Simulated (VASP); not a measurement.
Input:

```
CELL_PARAMETERS angstrom
      0.00000     1.93611     1.96515
      1.96515     0.00000     1.96515
      1.96515     1.93611     0.00000
ATOMIC_POSITIONS crystal
  Ir 0.00000 0.00000 0.00000
```

All values below come from PBE GGA, VASP's PBE PAW potentials (set 64) (plane waves; VASP 6.6.1). Run with 480 eV cut-off, 16×16×16 Γ-centred mesh, first-order Methfessel-Paxton smearing of 0.10 eV, potentials Ir.

Give the stress tensor in GPa (positive for a compressed cell).

```
-10.95    0.00    0.00
  0.00   -6.20    0.00
  0.00    0.00  -10.95
```
The pressure is its mean diagonal, -9.37 GPa.

The compound is Ir in the fcc structure. This cell was strained or had an atom moved on purpose.
